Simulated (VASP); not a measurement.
# P2W: vacancies and antisites compared, part 4 of 7

Which native defect is cheapest in P2W, and how does that change with the growth condition? The start is a cell from a database of measured crystal structures.

VASP 6.6.1, plane waves and PAW; the level of theory is named at each step.

So far. Step 5 (Reference W): The run ended after 4 ionic steps, 0.005 eV below its first step, once forces and stress met EDIFFG = -0.02. Step 5 (Reference W): Energy at zero smearing: -13.87917 eV.

### 6. Relaxing the defect, 35 atoms, defect W vacancy

This step: PBEsol; plane waves and PAW (W, P) (VASP 6.6.1).

System of this step: P24W11. The cell holds 35 atoms: 11 W and 24 P. Cell: a = 7.607 Å, b = 7.607 Å, c = 9.459 Å, α = 78.0°, β = 78.0°, γ = 94.0°. It derives from P2W. Nearest the centre at fractional (0.657, 0.843, 0.083): P26 at 2.47 Å, P29 at 2.47 Å, P12 at 2.48 Å, P35 at 2.48 Å, P32 at 2.48 Å, P23 at 2.49 Å, P20 at 2.49 Å, W1 at 3.15 Å.

The host is treated as a metal, since its gap is under 0.3 eV or closed. The atoms relax at the host's fixed cell.

The input, INCAR:

```
SYSTEM = P24W11
PREC = Normal
ENCUT = 300
EDIFF = 1E-05
NELM = 120
ISMEAR = 1
SIGMA = 0.2
LREAL = Auto
ALGO = Fast
GGA = PS
LORBIT = 11
LWAVE = .FALSE.
LCHARG = .TRUE.
KPAR = 4
NCORE = 2
IBRION = 2
NSW = 50
ISIF = 2
EDIFFG = -0.03
POTIM = 0.4
MAXMIX = 40
ISYM = 2
```

The input, POSCAR:

```
P24W11
1.0
    1.5765670832      5.5614396217      4.9446557698
    1.5765670832     -5.5614396217      4.9446557698
    9.4594024992      0.0000000000      0.0000000000
W P
11 24
Direct
    0.6574061900      0.8430688400      0.4165874900
    0.1574061900      0.3430688400      0.2499208300
    0.6574061900      0.8430688400      0.7499208300
    0.1574061900      0.3430688400      0.5832541600
    0.1574061900      0.3430688400      0.9165874900
    0.5930688400      0.4074061900      0.1665874900
    0.5930688400      0.4074061900      0.4999208300
    0.0930688400      0.9074061900      0.3332541600
    0.5930688400      0.4074061900      0.8332541600
    0.0930688400      0.9074061900      0.6665874900
    0.0930688400      0.9074061900      0.9999208300
    0.3529419200      0.9464204000      0.1167729500
    0.3529419200      0.9464204000      0.4501062800
    0.8529419200      0.4464204000      0.2834396100
    0.3529419200      0.9464204000      0.7834396100
    0.8529419200      0.4464204000      0.6167729500
    0.8529419200      0.4464204000      0.9501062800
    0.1964204000      0.6029419200      0.0334396100
    0.1964204000      0.6029419200      0.3667729500
    0.6964204000      0.1029419200      0.2001062800
    0.1964204000      0.6029419200      0.7001062800
    0.6964204000      0.1029419200      0.5334396100
    0.6964204000      0.1029419200      0.8667729500
    0.3789243200      0.2382383200      0.0638062300
    0.3789243200      0.2382383200      0.3971395600
    0.8789243200      0.7382383200      0.2304728900
    0.3789243200      0.2382383200      0.7304728900
    0.8789243200      0.7382383200      0.5638062300
    0.8789243200      0.7382383200      0.8971395600
    0.9882383200      0.1289243200      0.1471395600
    0.9882383200      0.1289243200      0.4804728900
    0.4882383200      0.6289243200      0.3138062300
    0.9882383200      0.1289243200      0.8138062300
    0.4882383200      0.6289243200      0.6471395600
    0.4882383200      0.6289243200      0.9804728900
```

The input, KPOINTS:

```
Automatic mesh
0
Gamma
3 3 3
0 0 0
```

Potentials, in the order of the species: W and P (PBE family, release 64).

On the command line:

```sh
> mpirun -np 8 vasp_std
```

Log:

```text
[banner, memory and clock lines left out]
running    8 mpi-ranks, on    1 nodes
 distrk:  each k-point on    2 cores,    4 groups
 distr:  one band on    2 cores,    1 groups

 POSCAR found type information on POSCAR W P
 POSCAR found :  2 types and      35 ions
 [... a notice as in an earlier step ...]

 LDA part: xc-table for (Slater+PW92), standard interpolation
 POSCAR, INCAR and KPOINTS ok, starting setup
 FFT: planning ... GRIDC
 FFT: planning ... GRID_SOFT
 FFT: planning ... GRID
 WAVECAR not read
 entering main loop
       N       E                     dE             d eps       ncg     rms          rms(c)
DAV:   1     0.483704847376E+03    0.48370E+03   -0.58486E+04  3108   0.956E+02
DAV:   2    -0.257040557120E+03   -0.74075E+03   -0.71405E+03  3961   0.225E+02
DAV:   3    -0.313353462553E+03   -0.56313E+02   -0.54888E+02  3992   0.616E+01
DAV:   4    -0.315271278718E+03   -0.19178E+01   -0.18923E+01  3856   0.119E+01
DAV:   5    -0.315346458793E+03   -0.75180E-01   -0.74797E-01  4080   0.216E+00    0.941E+01
RMM:   6    -0.305662638519E+03    0.96838E+01   -0.44306E+01  3532   0.128E+01    0.386E+01
RMM:   7    -0.304470476576E+03    0.11922E+01   -0.85212E+00  3196   0.715E+00    0.177E+01
RMM:   8    -0.304531351597E+03   -0.60875E-01   -0.30558E+00  3536   0.369E+00    0.183E+00
RMM:   9    -0.304470604911E+03    0.60747E-01   -0.41049E-01  3179   0.178E+00    0.260E+00
RMM:  10    -0.304470122448E+03    0.48246E-03   -0.16044E-01  3280   0.875E-01    0.134E+00
RMM:  11    -0.304470583481E+03   -0.46103E-03   -0.36204E-02  3507   0.442E-01    0.521E-01
RMM:  12    -0.304470859384E+03   -0.27590E-03   -0.11041E-02  3616   0.201E-01    0.133E-01
RMM:  13    -0.304470700428E+03    0.15896E-03   -0.30029E-03  3305   0.118E-01    0.967E-02
RMM:  14    -0.304470737733E+03   -0.37305E-04   -0.94655E-04  3874   0.651E-02    0.462E-02
RMM:  15    -0.304470736379E+03    0.13541E-05   -0.15123E-04  3400   0.242E-02    0.285E-02
RMM:  16    -0.304470735837E+03    0.54210E-06   -0.24225E-05  1906   0.116E-02
   1 F= -.30447074E+03 E0= -.30446791E+03  d E =-.304471E+03
 curvature:   0.00 expect dE= 0.000E+00 dE for cont linesearch  0.000E+00
 trial: gam= 0.00000 g(F)=  0.250E+00 g(S)=  0.000E+00 ort = 0.000E+00 (trialstep = 0.100E+01)
 search vector abs. value=  0.250E+00
 bond charge predicted
       N       E                     dE             d eps       ncg     rms          rms(c)
DAV:   1    -0.304612520585E+03   -0.14178E+00   -0.11006E+01  3352   0.799E+00    0.158E+00
RMM:   2    -0.304636062271E+03   -0.23542E-01   -0.33305E-01  3111   0.169E+00    0.827E-01
RMM:   3    -0.304642974530E+03   -0.69123E-02   -0.90485E-02  3580   0.685E-01    0.590E-01
RMM:   4    -0.304642573490E+03    0.40104E-03   -0.12964E-02  3450   0.275E-01    0.333E-01
RMM:   5    -0.304642468671E+03    0.10482E-03   -0.38584E-03  3390   0.143E-01    0.188E-01
RMM:   6    -0.304642536962E+03   -0.68291E-04   -0.12778E-03  3762   0.757E-02    0.904E-02
RMM:   7    -0.304642529614E+03    0.73482E-05   -0.30127E-04  3437   0.360E-02    0.597E-02
RMM:   8    -0.304642533704E+03   -0.40903E-05   -0.10397E-04  3143   0.210E-02    0.345E-02
RMM:   9    -0.304642534427E+03   -0.72296E-06   -0.16416E-05  1828   0.945E-03
   2 F= -.30464253E+03 E0= -.30464147E+03  d E =-.171799E+00
[... from here on, the cycles between the ionic steps are left out ...]
   3 F= -.30466971E+03 E0= -.30466974E+03  d E =-.198976E+00
   4 F= -.30476211E+03 E0= -.30476299E+03  d E =-.924006E-01
   5 F= -.30480306E+03 E0= -.30480466E+03  d E =-.133346E+00
   6 F= -.30483488E+03 E0= -.30483661E+03  d E =-.318206E-01
   7 F= -.30483495E+03 E0= -.30483669E+03  d E =-.318918E-01
   8 F= -.30484991E+03 E0= -.30485179E+03  d E =-.149622E-01
   9 F= -.30485278E+03 E0= -.30485475E+03  d E =-.178335E-01
  10 F= -.30486293E+03 E0= -.30486520E+03  d E =-.101418E-01
  11 F= -.30486327E+03 E0= -.30486560E+03  d E =-.104824E-01
  12 F= -.30486843E+03 E0= -.30487086E+03  d E =-.516613E-02
  13 F= -.30486893E+03 E0= -.30487139E+03  d E =-.566677E-02
  14 F= -.30487089E+03 E0= -.30487327E+03  d E =-.195602E-02
  15 F= -.30487089E+03 E0= -.30487326E+03  d E =-.195419E-02
 curvature:  -1.50 expect dE=-0.103E-02 dE for cont linesearch -0.592E-06
 trial: gam= 0.38763 g(F)=  0.692E-03 g(S)=  0.000E+00 ort = 0.384E-04 (trialstep = 0.175E+01)
 search vector abs. value=  0.128E-02
 bond charge predicted
       N       E                     dE             d eps       ncg     rms          rms(c)
DAV:   1    -0.304871108664E+03   -0.22073E-03   -0.11562E-01  3227   0.815E-01    0.154E-01
RMM:   2    -0.304871458426E+03   -0.34976E-03   -0.44083E-03  3108   0.198E-01    0.946E-02
RMM:   3    -0.304871538106E+03   -0.79679E-04   -0.10203E-03  3466   0.801E-02    0.714E-02
RMM:   4    -0.304871551836E+03   -0.13731E-04   -0.18134E-04  3594   0.328E-02    0.670E-02
RMM:   5    -0.304871547371E+03    0.44653E-05   -0.30618E-05  1998   0.143E-02
  16 F= -.30487155E+03 E0= -.30487391E+03  d E =-.660341E-03
 trial-energy change:   -0.000660  1 .order   -0.000647   -0.001239   -0.000055
 step:   1.8358(harm=  1.8358)  dis= 0.00412  next Energy=  -304.871536 (dE=-0.648E-03)
 reached required accuracy - stopping structural energy minimisation
```

Wall time 4.7 min (8 MPI ranks of Intel Xeon Platinum 8488C (Sapphire Rapids), shared host); peak memory 2.4 GiB; 37 min of CPU time.

OUTCAR, selected parts (step 6):

```text
   k-points           NKPTS =     14   k-points in BZ     NKDIM =     14   number of bands    NBANDS=    111

   NELECT =     186.0000    total number of electrons

 E-fermi :   8.7797

 k-point     1 :       0.0000    0.0000    0.0000
  band No.  band energies     occupation
    ...
     89       7.9291      2.00000
     90       8.0514      2.00000
     91       8.1290      2.00004
     92       8.5031      2.06474
     93       8.6098      2.00337
     94       9.1565     -0.02283
     95       9.2453     -0.00482
     96       9.3397     -0.00055
     97       9.9975     -0.00000
     98      10.1128     -0.00000
    ...

  Total      -13.3840875     -1.7727195     -5.0640966      0.0050348      1.5611860     -0.2011659
  in kB      -41.2175677     -5.4592578    -15.5953662      0.0155051      4.8078205     -0.6195096
  external PRESSURE =     -20.7573972 kB  Pullay stress =       0.0000000 kB

 POSITION                                       TOTAL-FORCE (eV/Angst)
 -----------------------------------------------------------------------------------
      6.27877     -1.01334      7.42122        -0.002476      0.002971      0.000334
      3.13222     -1.04538      2.43639        -0.003736      0.000251     -0.006755
      9.47739     -1.01632      7.42893        -0.000454      0.008906     -0.003565
      6.31758     -1.04497      2.45186         0.011501     -0.004445     -0.009049
      9.47055     -1.04087      2.49413         0.000083     -0.002174      0.013895
      3.14080      1.03078      4.88059         0.000620      0.004134      0.015704
      6.30489      1.00629      4.94277        -0.003381     -0.006025     -0.001740
      4.72846     -4.54064      4.93624         0.001708     -0.007204     -0.017376
      9.47182      1.01977      4.93801         0.000650     -0.009386      0.012010
      7.87933     -4.54279      4.94670         0.000787     -0.001749     -0.012927
     11.03377     -4.50740      4.96975        -0.008880     -0.003368     -0.001170
      3.17630     -3.22541      6.38115        -0.006090     -0.006309     -0.005098
      6.29219     -3.28925      6.41520         0.000488      0.001932     -0.003336
      4.68791      2.22512      6.41495        -0.006919     -0.000991     -0.002109
      9.45418     -3.29274      6.44597         0.007385      0.005724     -0.002158
      7.89766      2.25687      6.39918         0.002582     -0.001705     -0.005331
     11.06794      2.21061      6.44784         0.004493      0.007525     -0.002353
      1.58626     -2.21262      4.01080         0.000061     -0.001905     -0.015157
      4.72064     -2.21872      3.98347         0.001673     -0.006080     -0.007134
      2.96426      3.29284      3.90068        -0.005453     -0.008197     -0.000487
      7.88281     -2.26836      3.96074        -0.003414     -0.006733      0.003198
      6.29628      3.27794      3.94881         0.003454      0.006167      0.014106
      9.66168      3.27835      3.90038         0.004636     -0.003443      0.015643
      1.57489      0.79315      2.97469        -0.003143      0.020840     -0.001936
[...]
-----------------------------------------------------------------------------------
    total drift:                               -0.019121      0.001591      0.003786

  FREE ENERGIE OF THE ION-ELECTRON SYSTEM (eV)
  ---------------------------------------------------
  free  energy   TOTEN  =      -304.8715473710 eV

  energy  without entropy=     -304.8786262234  energy(sigma->0) =     -304.87390699

[... 5 parts as in an earlier step ...]

[... 12 further parts left out ...]
```

The steps of the relaxation:

| step | energy less that of the first step (eV) | largest force (eV/Å) |
| --- | --- | --- |
| 1 | 0.0000 | 1.0185 |
| 2 | -0.1718 | 0.4692 |
| 3 | -0.1990 | 0.4979 |
| 4 | -0.2914 | 0.3369 |
| 5 | -0.3323 | 0.3181 |
| 6 | -0.3641 | 0.2362 |
| 7 | -0.3642 | 0.2305 |
| 8 | -0.3792 | 0.1893 |
| 9 | -0.3820 | 0.1717 |
| 10 | -0.3922 | 0.1089 |
| 11 | -0.3925 | 0.0991 |
| 12 | -0.3977 | 0.0714 |
| 13 | -0.3982 | 0.0755 |
| 14 | -0.4002 | 0.0434 |
| 15 | -0.4002 | 0.0433 |
| 16 | -0.4008 | 0.0212 |

The atoms that moved most (Å):

| atom | dx | dy | dz | length |
| --- | --- | --- | --- | --- |
| P23 | 0.202 | -0.022 | -0.052 | 0.210 |
| P20 | -0.189 | -0.008 | -0.052 | 0.196 |
| P35 | 0.060 | 0.038 | 0.101 | 0.124 |
| P32 | -0.062 | 0.037 | 0.082 | 0.109 |
| P12 | 0.023 | 0.075 | -0.044 | 0.090 |
| P30 | -0.072 | -0.022 | -0.032 | 0.082 |
| P33 | 0.074 | -0.022 | -0.030 | 0.082 |
| P24 | -0.002 | 0.011 | -0.077 | 0.078 |

The relaxed structure:

```xyz
35
Lattice="1.5766 5.5614 4.9447 1.5766 -5.5614 4.9447 9.4594 0.0000 0.0000" Properties=species:S:1:pos:R:3 pbc="T T T"
W     6.2788   -1.0133    7.4212
W     3.1322   -1.0454    2.4364
W     9.4774   -1.0163    7.4289
W     6.3176   -1.0450    2.4519
W     9.4705   -1.0409    2.4941
W     3.1408    1.0308    4.8806
W     6.3049    1.0063    4.9428
W     4.7285   -4.5406    4.9362
W     9.4718    1.0198    4.9380
W     7.8793   -4.5428    4.9467
W    11.0338   -4.5074    4.9697
P     3.1763   -3.2254    6.3812
P     6.2922   -3.2893    6.4152
P     4.6879    2.2251    6.4149
P     9.4542   -3.2927    6.4460
P     7.8977    2.2569    6.3992
P    11.0679    2.2106    6.4478
P     1.5863   -2.2126    4.0108
P     4.7206   -2.2187    3.9835
P     2.9643    3.2928    3.9007
P     7.8828   -2.2684    3.9607
P     6.2963    3.2779    3.9488
P     9.6617    3.2784    3.9004
P     1.5749    0.7932    2.9747
P     4.7252    0.7666    3.0280
P     4.7411    0.7980    8.0488
P     7.8859    0.7792    3.0574
P     7.8783    0.8065    7.9956
P    11.0355    0.7696    8.0642
P     3.0807    4.7568    5.4916
P     6.2984    4.7464    5.5166
P     4.6677   -0.7457    5.6062
P     9.5329    4.7571    5.4942
P     7.8922   -0.7910    5.5390
P    11.0955   -0.7439    5.6252
```

Numbers from this step:

| Property | Result |
| --- | --- |
| electronic cycles | 116 |
| electrons | 186 |
| free energy (TOTEN) | -304.8715 eV |
| energy at zero smearing | -304.8739 eV |
| Fermi energy | 8.780 eV |

Valence density in the bc plane at fractional x = 0.657, through the centre, with atoms of W and P within 0.45 Å of it. It is the smooth field of the valence electrons, not physical close to the nuclei.

Ten even steps from '0' (0.02 e/Å³) to '9' (0.79 e/Å³), each cell a mean:
```
687532123332233211013
855864334432233321124
951796566653233433235
887886678764223455445
555544477774223577765
322222246664223589975
321101134443223468975
432101123332223346665
675321123332223333345
998753234432223333235
952885466643223333335
984896577764223445445
688765577774223567765
444332346664223589975
321111134443223578975
321101123332233456665
543211123332233333445
887532234432233322235
965875466643222211125
742896677763211100014
577875577764210000002
356543356663210000001
233221234443211000001
344311123332222100001
```
Columns run along b (7.6 Å), rows up along c (9.5 Å). Atoms in or near the plane, at fractional coordinates: W at (0.84, 0.41), W at (0.84, 0.75), P at (0.10, 0.18), P at (0.10, 0.53), P at (0.10, 0.89).

The run ended after 16 ionic steps, 0.401 eV below its first step, once the forces on the free atoms met EDIFFG = -0.03.

The 7 first neighbours (P) lie 2.48 Å from the site in the perfect crystal and 2.41 Å on average after the relaxation (-2.9 %, spread from 2.34 to 2.50 Å).

### 7. Energies of this defect, 35 atoms, defect vacancy, element W

This step: point defect, PBEsol; plane waves and PAW (VASP 6.6.1).

This step runs nothing: it gathers the runs above.

This step gave:

| Property | Result |
| --- | --- |
| formation energy of the neutral defect | 3.121 eV |
| host formation enthalpy | -0.4759 eV/atom |

Formation energy:

| formation energy (eV) | largest move (Å) |
| --- | --- |
| 3.121 | 0.2101 |

The formation energy is the energy of the relaxed defect cell less that of the perfect cell, with each removed atom booked to its reference and each added atom taken from it.

References, in eV an atom: P -5.758 (crystal Cmce) and W -13.879 (crystal Im-3m). They were run at the supercell's cutoff and functional, without U, and count both elements from their own phases.

The formation energy is 3.121 eV, and the largest move of an atom 0.21 Å.

(Continued in part 5 of 7.)

[Lines on the potential files, build, host, timing and source positions are cut from VASP's logs without a mark.]

[Logs are printed without paths, hosts, clocks, repeated set-up lines and the standing remarks that a program may print on its own settings, such as how far it seeks lower states.]

[Hosts, paths, dates, database ids (printed as entryN), source tags and the programs' standing remarks are cut or masked in the printed files.]

[In band tables of VASP the shares of atoms and orbitals are scaled to a sum of 1 inside the atoms' spheres.]

[Runs that stopped without an error message from VASP are left out.]
